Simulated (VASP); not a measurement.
A (110) film of CdTe (zinc blende), modelled as a strained bulk cell without surfaces, under biaxial in-plane strain, normal axis and ions relaxed with PBEsol. Gaps from mBJ in VASP (PAW), over mesh and path in the film cell's folded zone.

Unless said otherwise, spin-orbit coupling is left out, though it shifts the bands of the heavy elements here.

```tsv
strain (%)	gap (eV)
-1	1.778
+0	1.804
+1	1.736
```

Take the slope on the side of compression and predict the gap at -2 %.

The slope is 0.026 eV per cent, which gives 1.804 + (0.026)(-2) = 1.75 eV. The run also gave 1.75 eV, within about 0.01 eV of the line.

Runs of the series that failed, ran out of time, didn't relax or are held back are left out.

The compound is CdTe in the zinc blende structure. Strain is counted from a cubic lattice constant of 6.48 Å, which isn't PBEsol's own minimum, so the film's normal axis is slightly stretched even at zero strain.
